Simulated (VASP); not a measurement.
A convergence study with VASP on CdSe (zinc blende): one setting is varied, all else stays as given below, so the limit is that of these other settings. Each run relaxes cell and ions from the cell shown. The basis is that of the starting cell, so low cut-offs carry a Pulay error.

```
CELL_PARAMETERS angstrom
      0.00000     3.02500     3.02500
      3.02500     0.00000     3.02500
      3.02500     3.02500     0.00000
ATOMIC_POSITIONS crystal
  Cd 0.00000 0.00000 0.00000
  Se 0.25000 0.25000 0.25000
```

Level of theory: LDA (Ceperley-Alder, Perdew-Zunger), VASP's LDA PAW potentials (set 64) (plane waves; VASP). The tightest run used: 700 eV cut-off, 7×7×7 Γ-centred mesh, Gaussian smearing of 0.050 eV, potentials Cd Se.

Gaps are read on the run's mesh, which can miss a band edge.

```
setting      relaxed volume (Å³/atom)  E (eV/atom)  gap on the mesh (eV)  plane waves
-----------  ------------------------  -----------  --------------------  -----------
ENCUT = 200                    22.619      -3.7892                 0.794          363
ENCUT = 250                    26.126      -3.3945                 0.511          531
ENCUT = 300                    27.321      -3.3793                 0.415          663
ENCUT = 350                    27.140      -3.3799                 0.431          869
ENCUT = 400                    27.157      -3.3802                 0.432         1014
```

Task: These are the cheaper rows. Estimate the results at ENCUT = 700, and how far the last row shown lies from them.

Result: 
```
quantity                  tightest run  last row shown is off by
------------------------  ------------  ------------------------
relaxed volume (Å³/atom)        27.326                    -0.169
E (eV/atom)                    -3.3803                    0.0001
gap on the mesh (eV)             0.421                     0.011
```

The compound is CdSe in the zinc blende structure, whereas wurtzite is the usual form.
